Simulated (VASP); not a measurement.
Method: PBEsol GGA, VASP's PBE PAW potentials (set 64) (plane waves; VASP).

VASP input:

POSCAR:
```
Li2Se
1
    0.0074474565     2.9789826007     2.9789826007
    2.9864300572     0.0000000000     2.9864300572
    2.9789826007     2.9789826007     0.0074474565
Li Se
2 1
Direct
  0.2500000000   0.2500000000   0.2500000000
  0.7500000000   0.7500000000   0.7500000000
  1.0000000000   0.0000000000   1.0000000000
```

**KPOINTS**
```
kpoints
0
G
6 6 6
```

### INCAR
```
# general
SYSTEM  = Li2Se
PREC    = Accurate
ENCUT   = 600
LREAL   = .False.
LASPH   = .True.

# electronic loop
EDIFF   = 1E-7
NELM    = 100
ALGO    = Normal
LMAXMIX = 4

# smearing
ISMEAR  = 0
SIGMA   = 0.05

# functional
GGA     = PS

# ions
ISIF    = 2

# output
LWAVE   = .False.
LCHARG  = .False.
```

POTCAR, in this order: Li_sv Se (PBE.64 set). Program: vasp_std.

Output

**OUTCAR**
```
 ion  position               nearest neighbor table
   1  0.250  0.250  0.250-   3 2.58   3 2.58   3 2.58   3 2.58
   2  0.750  0.750  0.750-   3 2.58   3 2.58   3 2.58   3 2.58
   3  0.000  0.000  0.000-   2 2.58   2 2.58   1 2.58   1 2.58   1 2.58   2 2.58   1 2.58   2 2.58
  LATTYP: Found a body centered orthorhombic cell.
 ALAT       =     4.2023853020
 B/A-ratio  =     1.0050125313
 C/A-ratio  =     1.4177579573
 Subroutine PRICEL returns:
 Original cell was already a primitive cell.
 Subroutine GETGRP returns: Found  8 space group operations
The static configuration has the point symmetry D_2h.
The dynamic configuration has the point symmetry D_2h.
 Subroutine INISYM returns: Found  8 space group operations
 Subroutine IBZKPT returns following result:
 Found     46 irreducible k-points:

 Following reciprocal coordinates:
            Coordinates               Weight
  0.000000  0.000000  0.000000      1.000000
  0.166667  0.000000  0.000000      4.000000
  0.333333  0.000000 -0.000000      4.000000
  0.500000  0.000000  0.000000      2.000000
 -0.000000  0.166667 -0.000000      4.000000
  0.166667  0.166667  0.000000      4.000000
  0.333333  0.166667  0.000000      8.000000
  0.500000  0.166667  0.000000      8.000000
 -0.333333  0.166667 -0.000000      8.000000
 -0.166667  0.166667 -0.000000      8.000000
  0.000000  0.333333 -0.000000      4.000000
  0.166667  0.333333 -0.000000      8.000000
  0.333333  0.333333 -0.000000      4.000000
  0.500000  0.333333  0.000000      8.000000
 -0.333333  0.333333 -0.000000      8.000000
 -0.166667  0.333333 -0.000000      8.000000
 -0.000000  0.500000 -0.000000      2.000000
  0.166667  0.500000 -0.000000      8.000000
  0.333333  0.500000 -0.000000      8.000000
  0.500000  0.500000 -0.000000      2.000000
  0.166667  0.000000  0.166667      2.000000
...
```

File OSZICAR:
```
       N       E                     dE             d eps       ncg     rms          rms(c)
DAV:   1     0.387355977466E+02    0.38736E+02   -0.62089E+03   920   0.129E+03
DAV:   2    -0.550361423357E+01   -0.44239E+02   -0.42506E+02  1098   0.200E+02
DAV:   3    -0.115801646911E+02   -0.60766E+01   -0.60610E+01  1712   0.547E+01
DAV:   4    -0.117631338555E+02   -0.18297E+00   -0.18283E+00  1298   0.121E+01
DAV:   5    -0.117669877127E+02   -0.38539E-02   -0.38536E-02  1476   0.148E+00    0.277E+00
DAV:   6    -0.115818951681E+02    0.18509E+00   -0.30871E-01  1012   0.246E+00    0.169E+00
DAV:   7    -0.115568473343E+02    0.25048E-01   -0.14958E-01  1304   0.187E+00    0.683E-01
DAV:   8    -0.115598990832E+02   -0.30517E-02   -0.17318E-02  1202   0.987E-01    0.191E-01
DAV:   9    -0.115598561655E+02    0.42918E-04   -0.11719E-03  1272   0.188E-01    0.949E-02
DAV:  10    -0.115600035696E+02   -0.14740E-03   -0.23302E-04  1034   0.111E-01    0.342E-02
DAV:  11    -0.115600043630E+02   -0.79339E-06   -0.14063E-05  1206   0.333E-02    0.136E-02
DAV:  12    -0.115600065694E+02   -0.22064E-05   -0.35242E-06  1046   0.138E-02    0.363E-03
DAV:  13    -0.115600063237E+02    0.24566E-06   -0.27566E-07  1258   0.515E-03    0.130E-03
DAV:  14    -0.115600061988E+02    0.12493E-06   -0.23169E-08   586   0.168E-03    0.462E-04
DAV:  15    -0.115600062079E+02   -0.91608E-08   -0.16663E-08   548   0.105E-03
   1 F= -.11560006E+02 E0= -.11560006E+02  d E =-.671217E-26
```

### OUTCAR
```
------------------------ aborting loop because EDIFF is reached ----------------------------------------
  FORCE on cell =-STRESS in cart. coord.  units (eV):
  Direction    XX          YY          ZZ          XY          YZ          ZX
  --------------------------------------------------------------------------------------
  Total       -0.0736643     -0.0736927     -0.0736643      0.0000000      0.0000000     -0.0522813
  in kB       -2.2322183     -2.2330773     -2.2322183      0.0000000      0.0000000     -1.5842582
  external PRESSURE =      -2.2325047 kB  Pullay stress =       0.0000000 kB
  volume of cell :       52.87
      direct lattice vectors                 reciprocal lattice vectors
     0.007447456  2.978982601  2.978982601    -0.168263196  0.167842538  0.168263196
     2.986430057  0.000000000  2.986430057     0.167423978 -0.167842538  0.167423978
     2.978982601  2.978982601  0.007447456     0.168263196  0.167842538 -0.168263196
 POSITION                                       TOTAL-FORCE (eV/Angst)
 -----------------------------------------------------------------------------------
      1.49322      1.48949      1.49322         0.000000     -0.006804      0.000000
      4.47965      4.46847      4.47965         0.000000      0.006804     -0.000000
      0.00000      0.00000      0.00000         0.000000     -0.000000      0.000000
 -----------------------------------------------------------------------------------
    total drift:                                0.000000      0.000000      0.000000
  FREE ENERGIE OF THE ION-ELECTRON SYSTEM (eV)
  ---------------------------------------------------
  free  energy   TOTEN  =       -11.5600062079 eV

  energy  without entropy=      -11.5600062079  energy(sigma->0) =      -11.56000621
```
(Selected blocks of OUTCAR.)

The compound is Li2Se in the antifluorite structure. This cell was strained or had an atom moved on purpose.
